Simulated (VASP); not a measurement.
Energy against volume of HgSe (zinc blende). These are vdW-DF-cx, VASP's PBE PAW potentials (set 64) (plane waves; VASP) values and carry that method's errors. Numerical set-up: 520 eV cut-off, 10×10×10 Γ-centred mesh, first-order Methfessel-Paxton smearing of 0.10 eV, potentials Hg Se.

```json
[
 {"V (Å³/atom)": "27.664", "E (eV/atom)": "0.09743"},
 {"V (Å³/atom)": "28.547", "E (eV/atom)": "0.08312"},
 {"V (Å³/atom)": "29.430", "E (eV/atom)": "0.07864"},
 {"V (Å³/atom)": "30.313", "E (eV/atom)": "0.08235"}
]
```

Fit these four points and predict the energy of the run at 31.196 Å³/atom.

A cubic in V^(−2/3), the third-order Birch-Murnaghan form, passes through the four points with V0 = 29.44 Å³/atom and B0 = 49 GPa, and gives 0.0929 eV/atom there. The run gave 0.0929 eV/atom, -0.0 meV/atom from the fit; all five points give B0 = 49 GPa.

The compound is HgSe in the zinc blende structure. It was relaxed first.
